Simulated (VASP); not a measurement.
Output of a VASP run:

OSZICAR:
```
       N       E                     dE             d eps       ncg     rms          rms(c)
DAV:   1     0.893539906595E+02    0.89354E+02   -0.84742E+03   759   0.144E+03
DAV:   2    -0.108736374251E+01   -0.90441E+02   -0.88351E+02   774   0.310E+02
DAV:   3    -0.761600647900E+01   -0.65286E+01   -0.64243E+01   977   0.824E+01
DAV:   4    -0.777108251476E+01   -0.15508E+00   -0.15506E+00   885   0.141E+01
DAV:   5    -0.777771402046E+01   -0.66315E-02   -0.66314E-02  1121   0.263E+00    0.336E+00
DAV:   6    -0.754271988163E+01    0.23499E+00   -0.25467E-01   894   0.220E+00    0.188E+00
DAV:   7    -0.747826175529E+01    0.64458E-01   -0.22861E-01   934   0.347E+00    0.454E-01
DAV:   8    -0.747976577861E+01   -0.15040E-02   -0.14248E-02   874   0.158E+00    0.158E-01
DAV:   9    -0.747988728833E+01   -0.12151E-03   -0.12438E-03   949   0.488E-01    0.342E-02
DAV:  10    -0.747987720224E+01    0.10086E-04   -0.10450E-04   871   0.663E-02    0.135E-02
DAV:  11    -0.747988421875E+01   -0.70165E-05   -0.27380E-05   837   0.490E-02    0.879E-03
DAV:  12    -0.747988425391E+01   -0.35152E-07   -0.62180E-07   914   0.106E-02
   1 F= -.74798843E+01 E0= -.74800850E+01  d E =0.602129E-03
```

### OUTCAR
```
------------------------ aborting loop because EDIFF is reached ----------------------------------------
  FORCE on cell =-STRESS in cart. coord.  units (eV):
  Direction    XX          YY          ZZ          XY          YZ          ZX
  --------------------------------------------------------------------------------------
  Total        0.6431539      0.6431539      0.6431539      0.0000000     -0.0000000      0.0000000
  in kB       13.4835126     13.4835126     13.4835126      0.0000000     -0.0000000      0.0000000
  external PRESSURE =      13.4835126 kB  Pullay stress =       0.0000000 kB
  volume of cell :       76.42
      direct lattice vectors                 reciprocal lattice vectors
     0.000000000  3.368197041  3.368197041    -0.148447372  0.148447372  0.148447372
     3.368197041  0.000000000  3.368197041     0.148447372 -0.148447372  0.148447372
     3.368197041  3.368197041  0.000000000     0.148447372  0.148447372 -0.148447372
  FREE ENERGIE OF THE ION-ELECTRON SYSTEM (eV)
  ---------------------------------------------------
  free  energy   TOTEN  =        -7.4798842539 eV

  energy  without entropy=       -7.4804863828  energy(sigma->0) =       -7.48008496
```
(Selected blocks of OUTCAR.)

File POSCAR:
```
Mg2Sn
1
    0.0000000000     3.3681970409     3.3681970409
    3.3681970409     0.0000000000     3.3681970409
    3.3681970409     3.3681970409     0.0000000000
Mg Sn
2 1
Direct
  0.2500000000   0.2500000000   0.2500000000
  0.7500000000   0.7500000000   0.7500000000
  0.0000000000   0.0000000000   1.0000000000
```

Question: Write an INCAR and KPOINTS that could have produced this output.

Answer: Several could match; the one computed here: the input of the run itself, PW91 GGA, plane waves, VASP's PBE PAW potentials (set 64).

File KPOINTS:
```
Automatic
0
G
8 8 8
```

INCAR:
```
ALGO = Normal   ! blocked Davidson
LWAVE = .FALSE.
SIGMA = 0.1   ! width (eV)
SYSTEM = Mg2Sn
LASPH = .TRUE.   ! aspherical one-centre terms
PREC = Accurate
ISMEAR = 1
LMAXMIX = 4
EDIFF = 1E-7   ! SCF stop (eV)
NELM = 100   ! most electronic steps
LCHARG = .FALSE.
LREAL = .FALSE.
GGA = 91
ISIF = 2
ENCUT = 520   ! plane-wave cut-off (eV)
```

POTCAR, in this order: Mg Sn_d (PBE.64 set). Program: vasp_std.

The compound is Mg2Sn in the antifluorite structure. This cell is one point of a volume scan, at 0.97 of the reference volume.
